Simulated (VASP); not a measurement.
Level of theory: PBE GGA + U (Dudarev), VASP's PBE PAW potentials (set 64) (plane waves; VASP 6.6.1).

A VASP calculation is set up with these files.

INCAR:
```
ALGO = Normal
EDIFF = 1E-6
ENCUT = 300
GGA = PE
ISIF = 2
ISMEAR = 0
LASPH = .TRUE.
LCHARG = .FALSE.
LDAU = .TRUE.
LDAUJ = 0 0
LDAUL = 2 -1
LDAUTYPE = 2
LDAUU = 5.0 0
LMAXMIX = 6
LREAL = .FALSE.
LWAVE = .FALSE.
NELM = 100
PREC = Accurate
SIGMA = 0.05
SYSTEM = TaS2
```

POSCAR:
```
TaS2
1
    3.6697350000     0.0000000000     0.0000000000
   -1.8348670000     3.1780840000     0.0000000000
    0.0000000000     0.0000000000    16.9203150000
Ta S
1 2
Direct
  0.0000000000   0.0000000000   0.5000000000
  0.3333330000   0.6666670000   0.5862960000
  0.6666670000   0.3333330000   0.4137040000
```

KPOINTS:
```
Regular mesh
0
gamma
  5 5 1
```

POTCAR, in this order: Ta_pv S (PBE.64 set). Program: vasp_std.

The resulting files:

OSZICAR:
```
       N       E                     dE             d eps       ncg     rms          rms(c)
DAV:   1     0.105203008762E+03    0.10520E+03   -0.86152E+03   190   0.758E+02
DAV:   2    -0.101656097498E+02   -0.11537E+03   -0.11470E+03   193   0.194E+02
DAV:   3    -0.214475766377E+02   -0.11282E+02   -0.11117E+02   213   0.607E+01
DAV:   4    -0.216378352776E+02   -0.19026E+00   -0.19004E+00   221   0.893E+00
DAV:   5    -0.216426103116E+02   -0.47750E-02   -0.47747E-02   206   0.133E+00    0.154E+01
DAV:   6    -0.188113329563E+02    0.28313E+01   -0.12313E+01   178   0.217E+01    0.928E+00
DAV:   7    -0.187382748995E+02    0.73058E-01   -0.59749E-01   199   0.576E+00    0.330E+00
DAV:   8    -0.187361070529E+02    0.21678E-02   -0.98511E-02   228   0.196E+00    0.666E-01
DAV:   9    -0.187388127712E+02   -0.27057E-02   -0.12160E-02   192   0.691E-01    0.391E-01
DAV:  10    -0.187395038526E+02   -0.69108E-03   -0.25989E-03   200   0.331E-01    0.109E-01
DAV:  11    -0.187396797752E+02   -0.17592E-03   -0.99386E-04   214   0.168E-01    0.627E-02
DAV:  12    -0.187397172760E+02   -0.37501E-04   -0.14452E-04   193   0.717E-02    0.500E-02
DAV:  13    -0.187397580062E+02   -0.40730E-04   -0.60350E-05   215   0.378E-02    0.217E-02
DAV:  14    -0.187397810689E+02   -0.23063E-04   -0.60644E-06   199   0.154E-02    0.361E-03
DAV:  15    -0.187398313268E+02   -0.50258E-04   -0.16132E-05   192   0.155E-02    0.186E-02
DAV:  16    -0.187398412219E+02   -0.98951E-05   -0.84149E-07   166   0.533E-03    0.182E-03
DAV:  17    -0.187398596867E+02   -0.18465E-04   -0.10718E-06   152   0.437E-03    0.671E-03
DAV:  18    -0.187398678100E+02   -0.81233E-05   -0.37503E-07   152   0.276E-03    0.239E-03
DAV:  19    -0.187398757188E+02   -0.79088E-05   -0.22997E-07   131   0.237E-03    0.402E-04
DAV:  20    -0.187398785289E+02   -0.28101E-05   -0.67003E-08   138   0.964E-04    0.368E-04
DAV:  21    -0.187398800776E+02   -0.15486E-05   -0.48755E-08   131   0.841E-04    0.580E-04
DAV:  22    -0.187398801347E+02   -0.57126E-07   -0.29432E-09   103   0.328E-04
   1 F= -.18739880E+02 E0= -.18738512E+02  d E =-.273660E-02
```

**OUTCAR**
```
------------------------ aborting loop because EDIFF is reached ----------------------------------------
  FORCE on cell =-STRESS in cart. coord.  units (eV):
  Direction    XX          YY          ZZ          XY          YZ          ZX
  --------------------------------------------------------------------------------------
  Total       -4.6615585     -4.6615593     -1.5721293     -0.0000007     -0.0000000      0.0000000
  in kB      -37.8471521    -37.8471584    -12.7641038     -0.0000060     -0.0000000      0.0000000
  external PRESSURE =     -29.4861381 kB  Pullay stress =       0.0000000 kB
  volume of cell :      197.34
      direct lattice vectors                 reciprocal lattice vectors
     3.669735000  0.000000000  0.000000000     0.272499240  0.157327454  0.000000000
    -1.834867000  3.178084000  0.000000000     0.000000000  0.314654993  0.000000000
     0.000000000  0.000000000 16.920315000     0.000000000  0.000000000  0.059100555
  FREE ENERGIE OF THE ION-ELECTRON SYSTEM (eV)
  ---------------------------------------------------
  free  energy   TOTEN  =       -18.7398801347 eV

  energy  without entropy=      -18.7371435387  energy(sigma->0) =      -18.73851184
```
(Selected blocks of OUTCAR.)

At this cut-off the stress carries a Pulay error, which pulls relaxed volumes low. The cell holds a wide vacuum, so values per volume refer to the whole cell.

The cell is a sheet with vacuum, built from a generated structure. A gapless solution with U can be a metastable orbital state.
